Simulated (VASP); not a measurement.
VASP ran on this input.

### POSCAR
```
HfGe
1
    3.3415400000     0.0000000000     0.0000000000
    0.0000000000     3.3415400000     0.0000000000
    0.0000000000     0.0000000000     3.3415400000
Hf Ge
1 1
Direct
  0.0000000000   0.0000000000   0.0000000000
  0.5000000000   0.5000000000   0.5000000000
```

KPOINTS:
```
Automatic mesh
0
Gamma
8 8 8
0 0 0
```

### INCAR
```
SYSTEM = HfGe
PREC = Accurate
ENCUT = 400
EDIFF = 1E-6
NELM = 100
ALGO = Normal
LREAL = .FALSE.
LASPH = .TRUE.
ISMEAR = 1
SIGMA = 0.1
LMAXMIX = 6
LWAVE = .FALSE.
LCHARG = .FALSE.
ISIF = 2
METAGGA = R2SCAN
LEPSILON = .TRUE.
```

POTCAR, in this order: Hf_pv Ge_d (PBE.64 set). Program: vasp_std.

What VASP printed:

File standard output:
```
 POSCAR found type information on POSCAR HfGe
 POSCAR found :  2 types and       2 ions
 Reading from existing POTCAR
 Reading from existing POTCAR

 -----------------------------------------------------------------------------
|                                                                             |
|               ----> ADVICE to this user running VASP <----                  |
|                                                                             |
|     You enforced a specific xc type in the INCAR file but a different       |
|     type was found in the POTCAR file.                                      |
|     I HOPE YOU KNOW WHAT YOU ARE DOING!                                     |
|                                                                             |
 -----------------------------------------------------------------------------

 LDA part: xc-table for (None), standard interpolation
 POSCAR, INCAR and KPOINTS ok, starting setup
 WAVECAR not read
 entering main loop
       N       E                     dE             d eps       ncg     rms          rms(c)
DAV:   1     0.643951880779E+02    0.64395E+02   -0.11941E+04  1184   0.294E+03
DAV:   2    -0.542278467143E+02   -0.11862E+03   -0.11703E+03  1264   0.455E+02
DAV:   3    -0.637688507836E+02   -0.95410E+01   -0.94684E+01  1496   0.935E+01
DAV:   4    -0.639342769021E+02   -0.16543E+00   -0.16535E+00  1360   0.136E+01
DAV:   5    -0.639376011699E+02   -0.33243E-02   -0.33242E-02  1512   0.199E+00    0.420E+01
DAV:   6    -0.594749689843E+02    0.44626E+01   -0.20775E+00  1352   0.112E+01    0.244E+01
DAV:   7    -0.595310878848E+02   -0.56119E-01   -0.80958E-01  1400   0.462E+00    0.590E+00
DAV:   8    -0.595247980268E+02    0.62899E-02   -0.53746E-01  1376   0.602E+00    0.401E+00
DAV:   9    -0.595059670407E+02    0.18831E-01   -0.85262E-02  1376   0.299E+00    0.667E-01
DAV:  10    -0.595061042358E+02   -0.13720E-03   -0.30322E-03  1296   0.793E-01    0.491E-01
DAV:  11    -0.595061625775E+02   -0.58342E-04   -0.25216E-04  1416   0.129E-01    0.348E-02
DAV:  12    -0.595061609944E+02    0.15831E-05   -0.22366E-05  1400   0.765E-02    0.165E-02
DAV:  13    -0.595061620230E+02   -0.10286E-05   -0.11845E-06   832   0.153E-02    0.587E-03
DAV:  14    -0.595061616241E+02    0.39891E-06   -0.26233E-07   672   0.550E-03
   1 F= -.59506162E+02 E0= -.59505587E+02  d E =-.172404E-02

 -----------------------------------------------------------------------------
|                                                                             |
|     EEEEEEE  RRRRRR   RRRRRR   OOOOOOO  RRRRRR      ###     ###     ###     |
|     E        R     R  R     R  O     O  R     R     ###     ###     ###     |
|     E        R     R  R     R  O     O  R     R     ###     ###     ###     |
|     EEEEE    RRRRRR   RRRRRR   O     O  RRRRRR       #       #       #      |
|     E        R   R    R   R    O     O  R   R                               |
|     E        R    R   R    R   O     O  R    R      ###     ###     ###     |
|     EEEEEEE  R     R  R     R  OOOOOOO  R     R     ###     ###     ###     |
|                                                                             |
|     You have switched on METAGGA and linear-response routines. This         |
|     combination is currently not supported. If you have selected            |
|     LEPSILON=.TRUE., you can try using LCALCEPS=.TRUE. instead. In all      |
|     other cases, VASP will stop. SOOO sorry...                              |
|                                                                             |
|       ---->  I REFUSE TO CONTINUE WITH THIS SICK JOB ... BYE!!! <----       |
|                                                                             |
 -----------------------------------------------------------------------------
```

**Question.** From input and log, find the fault in this run and mend it.

**Answer.** The cause: LEPSILON was set with a meta-GGA. VASP stops with an error: You have switched on METAGGA and linear-response routines. This combination is currently not supported. If you have selected LEPSILON=.TRUE., you can try using LCALCEPS=.TRUE. instead. In all other cases, VASP will stop. SOOO sorry... ----> I REFUSE TO CONTINUE WITH THIS SICK JOB ... BYE!!! <---- To mend it, remove LEPSILON: this cell is a metal, so it has no finite static dielectric constant to compute. For an insulator, use a GGA with LEPSILON, or finite fields (LCALCEPS) with the meta-GGA. The plain static run on this cell (PBE GGA, plane waves, VASP's PBE PAW potentials (set 64)) converges, and its OSZICAR ends with
```
   1 F= -.14975195E+02 E0= -.14974553E+02  d E =-.192739E-02
```

The structure was generated: HfGe was put into the CsCl type (Pm-3m), which need not be its known phase. The cell was not relaxed at this level.
